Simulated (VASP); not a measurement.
All values below come from LDA (Ceperley-Alder, Perdew-Zunger), VASP's LDA PAW potentials (set 64) (plane waves; VASP).

VASP input:

### INCAR
```
# general
SYSTEM   = Be2C
PREC     = Accurate
ENCUT    = 520   # plane-wave cut-off (eV)
LREAL    = .False.   # projection in real space or not
LASPH    = .True.

# electronic loop
EDIFF    = 1E-8   # SCF stop (eV)
NELM     = 100   # most electronic steps
ALGO     = Normal

# smearing
ISMEAR   = 0
SIGMA    = 0.01   # width (eV)

# ions
IBRION   = 8   # DFPT with symmetry
NSW      = 1

# output
LWAVE    = .False.
LCHARG   = .False.

# other
LEPSILON = .True.
```

**POSCAR**
```
Be2C
1
    0.0000000000     2.1360671426     2.1360671426
    2.1360671426     0.0000000000     2.1360671426
    2.1360671426     2.1360671426     0.0000000000
Be C
2 1
Direct
  0.2500000000   0.2500000000   0.2500000000
  0.7500000000   0.7500000000   0.7500000000
  0.0000000000   0.0000000000   0.0000000000
```

### KPOINTS
```
Regular mesh
0
gamma
13 13 13
```

POTCAR, in this order: Be C (LDA.64 set). Program: vasp_std.

The resulting files:

File OUTCAR:
```


 HEAD OF MICROSCOPIC STATIC DIELECTRIC TENSOR (INDEPENDENT PARTICLE, excluding Hartree and local field effects)
 ------------------------------------------------------
           7.180677    -0.000000     0.000000
           0.000000     7.180677    -0.000000
           0.000000    -0.000000     7.180677
 ------------------------------------------------------

 MACROSCOPIC STATIC DIELECTRIC TENSOR (including local field effects in DFT)
 ------------------------------------------------------
           6.855719    -0.000000    -0.000000
           0.000000     6.855719     0.000000
          -0.000000     0.000000     6.855719
 ------------------------------------------------------

 PIEZOELECTRIC TENSOR (including local field effects)  for field in x, y, z        (e  Angst)
          XX          YY          ZZ          XY          YZ          ZX
  --------------------------------------------------------------------------------
  x     0.00000     0.00000     0.00000     0.00000     0.00000     0.00000
  y     0.00000     0.00000     0.00000     0.00000     0.00000     0.00000
  z     0.00000     0.00000     0.00000     0.00000     0.00000     0.00000

 PIEZOELECTRIC TENSOR (including local field effects)  for field in x, y, z        (C/m^2)
          XX          YY          ZZ          XY          YZ          ZX
  --------------------------------------------------------------------------------
  x     0.00000     0.00000     0.00000     0.00000     0.00000     0.00000
  y     0.00000     0.00000     0.00000     0.00000     0.00000     0.00000
  z     0.00000     0.00000     0.00000     0.00000     0.00000     0.00000

 BORN EFFECTIVE CHARGES (including local field effects) (in |e|, cummulative output)
 ---------------------------------------------------------------------------------
 ion    1
    1     1.52154    -0.00000     0.00000
    2     0.00000     1.52154     0.00000
    3    -0.00000     0.00000     1.52154
 ion    2
    1     1.52154    -0.00000     0.00000
    2     0.00000     1.52154     0.00000
    3     0.00000    -0.00000     1.52154
 ion    3
    1    -3.04308     0.00000     0.00000
    2     0.00000    -3.04308     0.00000
    3     0.00000     0.00000    -3.04308

   1 f  =   21.580239 THz   135.592639 2PiTHz  719.839284 cm-1    89.248656 meV

   2 f  =   21.580239 THz   135.592639 2PiTHz  719.839284 cm-1    89.248656 meV

   3 f  =   21.580239 THz   135.592639 2PiTHz  719.839284 cm-1    89.248656 meV

   4 f  =   20.083869 THz   126.190670 2PiTHz  669.925758 cm-1    83.060171 meV

   5 f  =   20.083869 THz   126.190670 2PiTHz  669.925758 cm-1    83.060171 meV

   6 f  =   20.083869 THz   126.190670 2PiTHz  669.925758 cm-1    83.060171 meV

   7 f/i=    0.001422 THz     0.008932 2PiTHz    0.047420 cm-1     0.005879 meV

   8 f/i=    0.001422 THz     0.008932 2PiTHz    0.047420 cm-1     0.005879 meV

   9 f/i=    0.001422 THz     0.008932 2PiTHz    0.047420 cm-1     0.005879 meV

 MACROSCOPIC STATIC DIELECTRIC TENSOR IONIC CONTRIBUTION
 ------------------------------------------------------
           7.226211     0.000000    -0.000000
           0.000000     7.226211     0.000000
          -0.000000     0.000000     7.226211
 ------------------------------------------------------

 ELASTIC MODULI CONTR FROM IONIC RELAXATION (kBar)
 Direction    XX          YY          ZZ          XY          YZ          ZX
 --------------------------------------------------------------------------------
 XX          -0.0000     -0.0000     -0.0000     -0.0000      0.0000      0.0000
 YY          -0.0000     -0.0000     -0.0000     -0.0000     -0.0000      0.0000
 ZZ          -0.0000     -0.0000     -0.0000     -0.0000     -0.0000      0.0000
 XY          -0.0000     -0.0000     -0.0000    -23.6527      0.0000      0.0000
 YZ           0.0000     -0.0000     -0.0000      0.0000    -23.6527     -0.0000
 ZX           0.0000      0.0000      0.0000      0.0000     -0.0000    -23.6527
 --------------------------------------------------------------------------------

 PIEZOELECTRIC TENSOR IONIC CONTR  for field in x, y, z        (C/m^2)
          XX          YY          ZZ          XY          YZ          ZX
  --------------------------------------------------------------------------------
  x    -0.00000    -0.00000     0.00000    -0.00000    -0.00000    -0.00000
  y    -0.00000    -0.00000    -0.00000     0.00000    -0.00000     0.00000
  z    -0.00000    -0.00000    -0.00000     0.00000    -0.00000     0.00000
```
(Selected blocks of OUTCAR.)

The compound is Be2C in the antifluorite structure. It was relaxed first.
